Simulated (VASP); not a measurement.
Calculation: PBE GGA, VASP's PBE PAW potentials (set 64) (plane waves; VASP).

A VASP calculation is set up with these files.

**POSCAR**
```
ZrB2
3.1873810
  0.4962538209  -0.8681773531   0.0000000000
  0.4962538209   0.8681773531   0.0000000000
  0.0000000000   0.0000000000   1.1103677282
Zr B
1 2
Cartesian
  0.0000000000   0.0000000000   0.0000000000
  0.4962538209   0.2893930298   0.5551838641
  0.5249889022  -0.2893930298   0.5551838641
```

INCAR:
```
# general
SYSTEM   = ZrB2
PREC     = Accurate
ENCUT    = 520
LREAL    = F
LASPH    = T
KSPACING = 0.5
KGAMMA   = T

# electronic loop
EDIFF    = 1E-6
NELM     = 100
ALGO     = Normal
LMAXMIX  = 4

# smearing
ISMEAR   = 1   # Methfessel-Paxton
SIGMA    = 0.1

# functional
GGA      = PE

# ions
ISIF     = 2

# output
LWAVE    = F
LCHARG   = F
```

POTCAR, in this order: Zr_sv B (PBE.64 set). Program: vasp_std.

Output of the run:

### OUTCAR
```
 ion  position               nearest neighbor table
   1  0.000  0.000  0.000-   3 2.49   3 2.49   2 2.55   2 2.55   2 2.55   2 2.55   2 2.56   2 2.56
                             3 2.56   3 2.56   3 2.60   3 2.60
   2  0.333  0.667  0.500-   3 1.75   3 1.85   3 1.91   1 2.55   1 2.55   1 2.55   1 2.55   1 2.56
                             1 2.56
   3  0.696  0.362  0.500-   2 1.75   2 1.85   2 1.91   1 2.49   1 2.49   1 2.56   1 2.56   1 2.60
                             1 2.60
  LATTYP: Found a base centered orthorhombic cell.
 ALAT       =     3.1635000000
 B/A-ratio  =     1.7494623044
 C/A-ratio  =     1.1187498024
 Subroutine PRICEL returns:
 Original cell was already a primitive cell.
 Subroutine GETGRP returns: Found  2 space group operations
The static configuration has the point symmetry C_1h.
The dynamic configuration has the point symmetry C_1h.
 Subroutine INISYM returns: Found  2 space group operations
 Subroutine IBZKPT returns following result:
 Found     39 irreducible k-points:

 Following reciprocal coordinates:
            Coordinates               Weight
  0.000000  0.000000  0.000000      1.000000
  0.200000  0.000000  0.000000      2.000000
  0.000000  0.200000  0.000000      2.000000
  0.400000  0.000000  0.000000      2.000000
  0.000000  0.400000  0.000000      2.000000
  0.200000  0.200000  0.000000      2.000000
  0.400000  0.200000  0.000000      2.000000
  0.200000  0.400000  0.000000      2.000000
 -0.400000  0.200000  0.000000      2.000000
  0.200000 -0.400000  0.000000      2.000000
 -0.200000  0.200000  0.000000      2.000000
  0.400000  0.400000  0.000000      2.000000
 -0.400000  0.400000  0.000000      2.000000
  0.000000  0.000000  0.250000      2.000000
  0.200000  0.000000  0.250000      4.000000
  0.000000  0.200000 -0.250000      4.000000
  0.400000  0.000000  0.250000      4.000000
  0.000000  0.400000 -0.250000      4.000000
...
```

File OSZICAR:
```
       N       E                     dE             d eps       ncg     rms          rms(c)
DAV:   1     0.110483613029E+03    0.11048E+03   -0.99362E+03  1014   0.138E+03
DAV:   2    -0.221739656439E+02   -0.13266E+03   -0.12808E+03  1154   0.339E+02
DAV:   3    -0.274647716431E+02   -0.52908E+01   -0.52564E+01  1602   0.596E+01
DAV:   4    -0.275767703225E+02   -0.11200E+00   -0.11196E+00  1299   0.817E+00
DAV:   5    -0.275797751930E+02   -0.30049E-02   -0.30048E-02  1573   0.984E-01    0.213E+01
DAV:   6    -0.249145148333E+02    0.26653E+01   -0.79981E+00  1235   0.198E+01    0.860E+00
DAV:   7    -0.248841089604E+02    0.30406E-01   -0.86898E-01  1581   0.611E+00    0.310E+00
DAV:   8    -0.248844838818E+02   -0.37492E-03   -0.89055E-02  1243   0.277E+00    0.759E-01
DAV:   9    -0.248820241320E+02    0.24597E-02   -0.15096E-02  1285   0.101E+00    0.138E-01
DAV:  10    -0.248819873687E+02    0.36763E-04   -0.83170E-04  1334   0.268E-01    0.414E-02
DAV:  11    -0.248820008709E+02   -0.13502E-04   -0.29437E-05  1300   0.646E-02    0.129E-02
DAV:  12    -0.248820009843E+02   -0.11339E-06   -0.17356E-06   953   0.149E-02
   1 F= -.24882001E+02 E0= -.24881863E+02  d E =-.413113E-03
```

**OUTCAR**
```
------------------------ aborting loop because EDIFF is reached ----------------------------------------
  FORCE on cell =-STRESS in cart. coord.  units (eV):
  Direction    XX          YY          ZZ          XY          YZ          ZX
  --------------------------------------------------------------------------------------
  Total        0.5695741     -0.3876673     -0.1740950      0.0556223      0.0000000      0.0000000
  in kB       29.4543713    -20.0474308     -9.0029716      2.8763933      0.0000000      0.0000000
  external PRESSURE =       0.1346563 kB  Pullay stress =       0.0000000 kB
  volume of cell :       30.98
      direct lattice vectors                 reciprocal lattice vectors
     1.581750000 -2.767212000  0.000000000     0.316105579 -0.180687277  0.000000000
     1.581750000  2.767212000  0.000000000     0.316105579  0.180687277  0.000000000
     0.000000000  0.000000000  3.539165000     0.000000000  0.000000000  0.282552523
 POSITION                                       TOTAL-FORCE (eV/Angst)
 -----------------------------------------------------------------------------------
      0.00000      0.00000      0.00000         0.543888      0.029097      0.000000
      1.58175      0.92241      1.76958         0.876934     -0.121513      0.000000
      1.67334     -0.92241      1.76958        -1.420822      0.092416      0.000000
 -----------------------------------------------------------------------------------
    total drift:                                0.000124      0.000007      0.000000
  FREE ENERGIE OF THE ION-ELECTRON SYSTEM (eV)
  ---------------------------------------------------
  free  energy   TOTEN  =       -24.8820009843 eV

  energy  without entropy=      -24.8815878714  energy(sigma->0) =      -24.88186328
```
(Selected blocks of OUTCAR.)

**OUTCAR**
```
 val. band max:       10.1349556412   @ k =   0.2000   0.4000   0.0000

 cond. band min:      10.2274402433   @ k =   0.4000   0.2000   0.0000


 Fermi energy:        10.2161485738

 k-point     1 :       0.0000    0.0000    0.0000
  band No.  band energies     occupation
      1     -38.2179      2.00000
      2     -16.4043      2.00000
      3     -15.8760      2.00000
      4     -15.8407      2.00000
      5      -2.2580      2.00000
      6       7.4594      2.00000
      7       7.8486      2.00000
      8       8.0863      2.00000
      9       8.2032      2.00000
     10      13.7135      0.00000
     11      13.8700      0.00000
     12      14.2804      0.00000
     13      14.6126      0.00000

 k-point     2 :       0.2000    0.0000    0.0000
  band No.  band energies     occupation
      1     -38.1791      2.00000
      2     -16.3470      2.00000
      3     -16.1731      2.00000
      4     -15.9484      2.00000
      5      -1.5090      2.00000
      6       5.8048      2.00000
      7       7.5053      2.00000
      8       8.0017      2.00000
      9       8.4312      2.00000
     10      12.6635      0.00000
     11      13.2857      0.00000
     12      13.5985      0.00000
     13      14.1089      0.00000

 k-point     3 :       0.0000    0.2000    0.0000
  band No.  band energies     occupation
      1     -38.1789      2.00000
      2     -16.3455      2.00000
      3     -16.2056      2.00000
      4     -15.9198      2.00000
      5      -1.4834      2.00000
      6       6.1897      2.00000
      7       7.3331      2.00000
      8       7.4734      2.00000
      9       8.3795      2.00000
     10      12.5384      0.00000
     11      13.4119      0.00000
     12      13.8093      0.00000
     13      14.6208      0.00000

 k-point     4 :       0.4000    0.0000    0.0000
  band No.  band energies     occupation
      1     -38.1155      2.00000
      2     -16.6730      2.00000
      3     -16.2526      2.00000
...
```

The compound is ZrB2 in the AlB2 type structure. The cell was not relaxed at this level and is slightly sheared from the hexagonal shape, and atoms are displaced from their ideal sites. The run is one of a series of settings (KGAMMA = .TRUE., KSPACING = 0.5, KPOINTS file removed against the base run), some of them coarse on purpose. The run is metallic: the "val. band max" and "cond. band min" in OUTCAR are only partly filled levels on either side of the Fermi energy on this coarse k-mesh, and their difference is no band gap.
